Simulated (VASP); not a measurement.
Method: PBEsol GGA, VASP's PBE PAW potentials (set 64) (plane waves; VASP).

Input for VASP

File KPOINTS:
```
Automatic mesh
0
Gamma
8 8 8
0 0 0
```

**INCAR**
```
# general
SYSTEM   =  ScBRh3
PREC     =  Accurate
ENCUT    =  400
LREAL    =  .FALSE.
LASPH    =  .TRUE.

# electronic loop
EDIFF    =  1E-6
NELM     =  100
ALGO     =  Normal
LMAXMIX  =  4

# smearing
ISMEAR   =  0
SIGMA    =  0.1

# functional
GGA      =  PS

# ions
ISIF     =  2

# output
LWAVE    =  .FALSE.
LCHARG   =  .FALSE.
```

POSCAR:
```
ScBRh3
4.096670
  1.0000000000   0.0000000000   0.0000000000
  0.0000000000   1.0000000000   0.0000000000
  0.0000000000   0.0000000000   1.0000000000
Sc B Rh
1 1 3
Cart
  0.0000000000   0.0000000000   0.0000000000
  0.5000000000   0.5000000000   0.5000000000
  0.0000000000   0.5000000000   0.5000000000
  0.5000000000   0.0000000000   0.5000000000
  0.5000000000   0.5000000000   0.0000000000
```

POTCAR, in this order: Sc_sv B Rh_pv (PBE.64 set). Program: vasp_std.

Problem. What will the output report for the number of irreducible k-points (NKPTS), largest plane-wave count, number of space-group operations, FFT grid (NGX, NGY, NGZ)?

Solution. 
```json
{
 "number of irreducible k-points (NKPTS)": "35",
 "largest_plane_wave_count": "1273",
 "number_of_space_group_operations": "48",
 "FFT grid (NGX, NGY, NGZ)": "28 × 28 × 28"
}
```

The structure comes from a computed database's ScBRh3 entry; how it stands against other phases isn't given here. The cell was not relaxed at this level. The electron count is odd and the run is not spin-polarised, which forces a metal.
